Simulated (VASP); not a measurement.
A VASP 6.6.1 single-point calculation on AgF

INCAR

```
GGA = PE
SIGMA = 0.02
NELM = 120
ENCUT = 520
LCHARG = .FALSE.
LWAVE = .FALSE.
EDIFF = 1E-6
PREC = Accurate
LASPH = .TRUE.
ISMEAR = -1
NSW = 0
NBANDS = 16
ISIF = 2
IBRION = -1
LREAL = .FALSE.
```

KPOINTS

```
KPOINTS created by Atomic Simulation Environment
0
Monkhorst-Pack
8 8 8
0 0 0
```

POSCAR

```
Ag F
 1.0000000000000000
     0.0000000000000000    2.6741814788030553    2.6741814788030553
     2.6741814788030553    0.0000000000000000    2.6741814788030553
     2.6741814788030553    2.6741814788030553    0.0000000000000000
 Ag  F
   1   1
Cartesian
  0.0000000000000000 -0.0000000000000000  0.0000000000000000
  1.3370907394015277  1.3370907394015277  1.3370907394015277
```

The recommended PBE PAW datasets give the neutral cell 18 valence electrons.

Command

```
mpirun -np 1 vasp_std
```

OSZICAR

```
N       E                     dE             d eps       ncg     rms          rms(c)
DAV:   1     0.980649313524E+02    0.98065E+02   -0.93982E+03  1992   0.104E+03
DAV:   2    -0.455827771954E+01   -0.10262E+03   -0.94475E+02  2248   0.246E+02
DAV:   3    -0.718309641636E+01   -0.26248E+01   -0.26205E+01  2384   0.413E+01
DAV:   4    -0.719373599031E+01   -0.10640E-01   -0.10639E-01  2384   0.278E+00
DAV:   5    -0.719382248118E+01   -0.86491E-04   -0.86491E-04  2440   0.252E-01    0.661E+00
DAV:   6    -0.632249032458E+01    0.87133E+00   -0.23808E+00  2296   0.173E+01    0.407E+00
DAV:   7    -0.628913719369E+01    0.33353E-01   -0.16635E-01  1952   0.509E+00    0.253E+00
DAV:   8    -0.627892334849E+01    0.10214E-01   -0.68202E-02  2024   0.246E+00    0.581E-01
DAV:   9    -0.627742223672E+01    0.15011E-02   -0.45514E-03  2376   0.648E-01    0.772E-02
DAV:  10    -0.627783657037E+01   -0.41433E-03   -0.31280E-04  2120   0.191E-01    0.372E-02
DAV:  11    -0.627783675112E+01   -0.18075E-06   -0.20606E-05  2488   0.490E-02    0.108E-02
DAV:  12    -0.627783798901E+01   -0.12379E-05   -0.73456E-06  2080   0.221E-02    0.256E-03
DAV:  13    -0.627783800677E+01   -0.17759E-07   -0.27876E-07  2032   0.438E-03
   1 F= -.62778380E+01 E0= -.62778320E+01  d E =-.121096E-04
```

Standard output (part)

```
POSCAR found type information on POSCAR AgF
 POSCAR found :  2 types and       2 ions
 LDA part: xc-table for (Slater+PW92), standard interpolation
 POSCAR, INCAR and KPOINTS ok, starting setup
 WAVECAR not read
 entering main loop
```

From OUTCAR

```
k-points           NKPTS =     60   k-points in BZ     NKDIM =     60   number of bands    NBANDS=     16

   NELECT =      18.0000    total number of electrons

   dimension x,y,z NGX =    28 NGY =   28 NGZ =   28
   dimension x,y,z NGXF=    56 NGYF=   56 NGZF=   56

  energy-cutoff  :      520.00
  volume of cell :       38.25
      direct lattice vectors                 reciprocal lattice vectors
     0.000000000  2.674181479  2.674181479    -0.186973100  0.186973100  0.186973100
     2.674181479  0.000000000  2.674181479     0.186973100 -0.186973100  0.186973100
     2.674181479  2.674181479  0.000000000     0.186973100  0.186973100 -0.186973100

 k-points in reciprocal lattice and weights: KPOINTS created by Atomic Simulation Env
   0.06250000  0.06250000  0.06250000       0.004
   0.18750000  0.06250000  0.06250000       0.012
   0.31250000  0.06250000  0.06250000       0.012
   0.43750000  0.06250000  0.06250000       0.012
  -0.43750000  0.06250000  0.06250000       0.012
  -0.31250000  0.06250000  0.06250000       0.012
  -0.18750000  0.06250000  0.06250000       0.012
  -0.06250000  0.06250000  0.06250000       0.012
   ...

 E-fermi :   1.3954

 k-point     1 :       0.0625    0.0625    0.0625
  band No.  band energies     occupation
      1     -20.6953      2.00000
      2      -3.0912      2.00000
      3      -3.0696      2.00000
      4      -3.0696      2.00000
      5      -0.1076      2.00000
      6      -0.1076      2.00000
      7       1.1480      1.99999
      8       1.2603      1.99767
      9       1.2603      1.99767
     10       1.5006      0.01032
     11      13.8702      0.00000
     12      14.3167      0.00000
     13      14.3167      0.00000
     14      18.2875      0.00000
     15      19.0448      0.00000
     16      19.0448      0.00000

 k-point     2 :       0.1875    0.0625    0.0625
  band No.  band energies     occupation
      1     -20.6839      2.00000
      2      -3.1446      2.00000
      3      -3.0359      2.00000
      4      -3.0217      2.00000
      5      -0.1404      2.00000
      6      -0.0973      2.00000
      7       0.9275      2.00000
      8       1.1638      1.99998
      9       1.2388      1.99920
     10       2.0766      0.00000
     11      12.4678      0.00000
     12      13.7296      0.00000
     13      14.5926      0.00000
     14      17.5600      0.00000
     15      18.2195      0.00000
     16      19.3488      0.00000

 k-point     3 :       0.3125    0.0625    0.0625
  band No.  band energies     occupation
      1     -20.6623      2.00000
      2      -3.1640      2.00000
      3      -2.9647      2.00000
      4      -2.9527      2.00000
      5      -0.1418      2.00000
      6      -0.0737      2.00000
      7       0.4837      2.00000
      8       1.0356      2.00000
      9       1.1408      1.99999
     10       3.2485      0.00000
     11      10.1749      0.00000
     12      13.4707      0.00000
     13      14.5244      0.00000
     14      16.9513      0.00000
     15      18.0405      0.00000
     16      19.1462      0.00000

 ...

  Total        0.6555118      0.6555118      0.6555118      0.0000000      0.0000000      0.0000000
  in kB       27.4592361     27.4592361     27.4592361      0.0000000      0.0000000      0.0000000
  external PRESSURE =      27.4592361 kB  Pullay stress =       0.0000000 kB

 POSITION                                       TOTAL-FORCE (eV/Angst)
 -----------------------------------------------------------------------------------
      0.00000      0.00000      0.00000         0.000000      0.000000      0.000000
      1.33709      1.33709      1.33709        -0.000000     -0.000000     -0.000000
 -----------------------------------------------------------------------------------
    total drift:                               -0.000000     -0.000000     -0.000000

  FREE ENERGIE OF THE ION-ELECTRON SYSTEM (eV)
  ---------------------------------------------------
  free  energy   TOTEN  =        -6.2778380068 eV

  energy  without entropy=       -6.2778258971  energy(sigma->0) =       -6.27783195
```

It converged. Results: gap between bands v and c on the k mesh 0.24 eV; least direct gap on the k mesh 0.24 eV; pressure 2.7 GPa. Band v is the last that the valence electrons fill when counted band by band, and c is the next.

The shifted mesh misses Γ, so a band edge there is missed.

On sound settings PBE gives a gap of 0.05 eV on its mesh and a pressure of 2.8 GPa for the intended cell.

The run took about 14 s on one core of a shared host (Intel Xeon 6975P-C) and held 0.18 GiB at most.
